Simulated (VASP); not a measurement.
Given:

```yaml
crystal:
  lattice:
    - [0.00000, 2.29015, 2.29015]
    - [2.29015, 0.00000, 2.29015]
    - [2.29015, 2.29015, 0.00000]
  atoms:
    - { symbol: N, position: [0.00000, 0.00000, 0.00000] }
    - { symbol: Zr, position: [0.50000, 0.50000, 0.50000] }
```

Calculation: r2SCAN+rVV10, VASP's PBE PAW potentials (set 64) (plane waves; VASP). Settings: 520 eV cut-off, 15×15×15 Γ-centred mesh, tetrahedra with Blöchl corrections, potentials N Zr_sv.

Give the energies of bands 6 to 11 at the high-symmetry points, in eV from the Fermi level.

```
band      Γ      X      U      L      W
----  -----  -----  -----  -----  -----
6     -3.06  -5.00  -5.92  -8.13  -5.90
7     -3.06  -3.60  -5.17  -6.17  -5.15
8     -3.06  -3.57  -4.91  -6.17  -5.15
9     -0.43  -3.57  -0.78   3.11   1.01
10    -0.43   3.45   3.49   3.15   1.01
11    -0.43   4.59   3.73   3.15   4.60
```

It has no gap at this level: it comes out as a metal or semimetal.

The structure comes from a measured ZrN entry (Fm-3m) of the Crystallography Open Database, whose conditions weren't checked. It was relaxed first. The electron count is odd and the run is not spin-polarised, which forces a metal.
